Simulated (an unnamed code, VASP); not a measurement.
# SnO2 (1T-SnO2 bilayer, AA): VASP beside the unnamed code, part 2 of 2

Aim: how closely do two programs agree when they are given the same cell, functional and k mesh? The cell is taken from a series of runs on this material, whose earlier steps may have relaxed, scaled, displaced or heated it; both programs get it as it stands.

VASP 6.6.1 and the unnamed code.

So far: Set-up; VASP: single point, PBE with D3(BJ); the unnamed code: single point, PBE with D3(BJ); Side by side.

### 5. VASP: single point, PBE, spin-orbit coupling

Level of this step: PBE, spin-orbit coupling; plane waves and PAW (O, Sn_d) (VASP).

A single point takes one fixed geometry, so differences don't come from the geometry; what else differs is listed under the comparison.

File INCAR:

```
SYSTEM = SnO2
PREC = Accurate
ENCUT = 520
EDIFF = 1E-06
NELM = 200
ISMEAR = -1
SIGMA = 0.02585
LREAL = .FALSE.
ALGO = Normal
GGA = PE
LNONCOLLINEAR = .TRUE.
MAGMOM = 0 0 0 0 0 0 0 0 0 0 0 0 0 0 0 0 0 0
NBANDS = 64
GGA_COMPAT = .FALSE.
LASPH = .TRUE.
LSORBIT = .TRUE.
LORBIT = 11
LWAVE = .FALSE.
LCHARG = .FALSE.
ISIF = 2
LDIPOL = .TRUE.
IDIPOL = 3
DIPOL = 0.5 0.5 0.5
LVHAR = .TRUE.
EFERMI = MIDGAP
NELMDL = -8
KPAR = 2
```

File POSCAR:

```
SnO2
1.0
    3.2161415705      0.0000000000      0.0000000000
   -1.6080707853      2.7852603022      0.0000000000
    0.0000000000      0.0000000000     24.6520990131
O Sn
4 2
Direct
    0.6666666667      0.3333333333      0.3650804743
    0.3333333333      0.6666666667      0.4472976204
    0.6666666667      0.3333333333      0.5527023796
    0.3333333333      0.6666666667      0.6349195257
    0.0000000000      0.0000000000      0.4062450328
    0.0000000000      0.0000000000      0.5937549672
```

File KPOINTS:

```
Automatic mesh
0
Gamma
12 12 1
0 0 0
```

The projector-augmented-wave data sets are O and Sn_d (PBE family, release 64).

On the command line:

```sh
mpirun -np 2 vasp_ncl
```

Numbers of over 12 decimals in the logs are rounded to 6 here.

The program printed:

```text
[... set-up lines as in an earlier step ...]
 entering main loop
       N       E                     dE             d eps       ncg     rms          rms(c)
DAV:   1     0.666702059215E+03    0.66670E+03   -0.24651E+04  2632   0.173E+03
DAV:   2     0.816829799402E+02   -0.58502E+03   -0.56384E+03  2888   0.478E+02
DAV:   3    -0.345518185149E+02   -0.11623E+03   -0.11507E+03  2968   0.227E+02
DAV:   4    -0.420880745618E+02   -0.75363E+01   -0.74637E+01  3032   0.647E+01
[...]
DAV:  24    -0.364026859589E+02   -0.30877E-05   -0.98613E-08  1712   0.205E-03    0.258E-04
DAV:  25    -0.364026876272E+02   -0.16684E-05   -0.76111E-08  1736   0.129E-03    0.148E-04
DAV:  26    -0.364026882295E+02   -0.60224E-06   -0.23504E-08  1656   0.105E-03
   1 F= -.36402688E+02 E0= -.36402688E+02  d E =-.639162E-21  mag=    -0.0000    -0.0000     0.0000
```

From OUTCAR (step 5):

```text
  Total        1.3132532      1.3132532      0.7436179     -0.0000000      0.0000000     -0.0000000
  in kB        9.5280537      9.5280537      5.3951751     -0.0000000      0.0000000     -0.0000000
  external PRESSURE =       8.1504275 kB  Pullay stress =       0.0000000 kB

 POSITION                                       TOTAL-FORCE (eV/Angst)
 -----------------------------------------------------------------------------------
      1.60807      0.92842      9.00000         0.000000      0.000000     -0.076842
     -0.00000      1.85684     11.02683        -0.000000      0.000000      0.032695
      1.60807      0.92842     13.62527         0.000000      0.000000     -0.032695
     -0.00000      1.85684     15.65210        -0.000000     -0.000000      0.076842
      0.00000      0.00000     10.01479        -0.000000     -0.000000     -0.093190
      0.00000      0.00000     14.63731        -0.000000      0.000000      0.093190
 -----------------------------------------------------------------------------------
    total drift:                                0.000000      0.000000      0.000000

  FREE ENERGIE OF THE ION-ELECTRON SYSTEM (eV)
  ---------------------------------------------------
  free  energy   TOTEN  =       -36.4026882295 eV

  energy  without entropy=      -36.4026882295  energy(sigma->0) =      -36.40268823

 magnetization (x)
# of ion       s       p       d       tot
------------------------------------------
    1        0.000  -0.000   0.000  -0.000
    2        0.000   0.000   0.000   0.000
    3        0.000   0.000   0.000   0.000
    4        0.000   0.000   0.000   0.000
    5       -0.000  -0.000  -0.000  -0.000
    6       -0.000   0.000  -0.000   0.000
--------------------------------------------------
tot          0.000   0.000  -0.000   0.000

 magnetization (y)
# of ion       s       p       d       tot
------------------------------------------
    1        0.000   0.000   0.000   0.000
    2        0.000   0.000   0.000   0.000
    3        0.000   0.000   0.000   0.000
    4        0.000   0.000   0.000   0.000
    5        0.000   0.000   0.000   0.000
    6        0.000   0.000   0.000   0.000
--------------------------------------------------
tot          0.000   0.000   0.000   0.000

 magnetization (z)
# of ion       s       p       d       tot
------------------------------------------
    1        0.000   0.000   0.000   0.000
    2        0.000   0.000   0.000   0.000
    3        0.000   0.000   0.000   0.000
    4        0.000   0.000   0.000   0.000
    5        0.000   0.000   0.000   0.000
    6        0.000   0.000   0.000   0.000
--------------------------------------------------
tot          0.000   0.000   0.000   0.000

[... 1 part as in an earlier step ...]

[... 2 further parts left out ...]
[key lines of the parts left out:]
E-fermi :  -2.6054
```

### 6. The unnamed code: single point, PBE, spin-orbit coupling

The same cell, functional, mesh and smearing now go to the unnamed code, which takes its cutoff from its data sets.

The cell is taken from a series of runs on this material, whose earlier steps may have relaxed, scaled, displaced or heated it; both programs get it as it stands.

File input.yaml:

```yaml
crystal:
  lattice:
    - [3.2161415705, 0.0, 0.0]
    - [-1.6080707853, 2.7852603022, 0.0]
    - [0.0, 0.0, 24.6520990131]
  atoms:
    - { symbol: O, position: [0.6666666667, 0.3333333333, 0.3650804743] }
    - { symbol: Sn, position: [0.0, 0.0, 0.4062450328] }
    - { symbol: O, position: [0.3333333333, 0.6666666667, 0.4472976204] }
    - { symbol: O, position: [0.6666666667, 0.3333333333, 0.5527023796] }
    - { symbol: Sn, position: [0.0, 0.0, 0.5937549672] }
    - { symbol: O, position: [0.3333333333, 0.6666666667, 0.6349195257] }
kpoints:
  mp_grid: { grid: [12, 12, 1] }
  band_path: { path: [[0, 0, 0], [0.12, 0, 0]], npoints: 24 }
hamiltonian:
  xc: pbe
  pseudopotentials: { kind: paw_fr }
magnetization:
  noncollinear: true
  spin_orbit: true
scf:
  occupations: { method: fermi_dirac, width: 0.02585 }
  convergence: { dr2_threshold: 1.0e-09 }
efield:
  axis: 3
  dipole_correction: true
  ramp_position: 0.97
  ramp_width: 0.06
  amplitude: 0
output:
  write_potential: true
  write_density: true
  volumetric_format: npy
```

On the command line:

```sh
dft run input.yaml --threads 4 --pin off --max-ram 6144MiB --backend cpu --events-out ev --progress --plain --runs-dir out
```

The program printed:

```text
[...]
non-collinear run that drives no moment, with spin-orbit: no starting moment large enough to seed its density (crystal.atoms[].spin), no starting occupations that ask for one, no magnetisation constraint and no magnetic field, so the semilocal B_xc is pinned to zero
Crystal: 6 atoms, lattice volume = 220.828 Å³
[...]
k-point 1: bands = [... 48 lower, -3.2375, -3.2375, -2.8397, -2.8397, 0.0672, 0.0672, 0.6710, 0.6710, ... 8 higher]
  k-point 2: bands = [... 48 lower, -3.1112, -3.1112, -2.7311, -2.7311, 0.9295, 0.9295, 1.3161, 1.3161, ... 8 higher]
  k-point 18: bands = [... 48 lower, -2.7532, -2.7532, -2.7419, -2.7419, 3.5677, 3.5677, 3.6109, 3.6109, ... 8 higher]
[key lines of the parts left out:]
SCF converged after 12 iterations
Magnetization: |M| = 0.0000 μB,  M = (+0.0000, +0.0000, +0.0000) μB
Free energy (F): -14321.272012 eV
Fermi energy:    -1.447610 eV
Dipole field:    D = 0.000003 V/Å  (p = 0.000004 e·Å, saw-weighted, corrected)
Work function:   Φ+ = 7.0712 eV   Φ− = 7.0713 eV
```

The job ended after 33 s (4 threads of Intel Xeon Platinum 8559C (Emerald Rapids), shared host; peak memory 1.6 GiB).

### 7. Comparison

What differs besides the data sets and the points named for the pairs above, as far as they apply: spin-orbit coupling enters by fully relativistic files in the unnamed code and inside the spheres in VASP. Total energies have different zeros and are not compared.

Compared:

```
              quantity  unnamed  VASP  difference
gap on the k mesh (eV)   2.335  2.309      +0.025
```

A gap on the mesh is an upper bound, since the band edges may lie between its points. Where the cell holds vacuum, a pressure given here is an average over it and none of the material.

### 8. Outcome

| Item | Value |
| --- | --- |
| difference in gap on the k mesh (single point, PBE with D3(BJ)) | 0.023 eV |
| difference in gap on the k mesh (single point, PBE, spin-orbit coupling) | 0.025 eV |

In words: The difference in gap on the k mesh is 0.025 eV (single point, PBE, spin-orbit coupling), within the 0.08 eV picked in this series as the mark of a large difference. How closely two codes agree says nothing of how well the functional describes the real material.

[Lines on the potential files, build, host, timing and source positions are cut from VASP's logs without a mark.]

[Logs are printed without paths, hosts, clocks, repeated set-up lines and the standing remarks that a program may print on its own settings, such as how far it seeks lower states.]

[Hosts, paths, dates, database ids (printed as entryN), source tags and the programs' standing remarks are cut or masked in the printed files.]

[VASP runs that did not converge can be left out without a line of their own.]
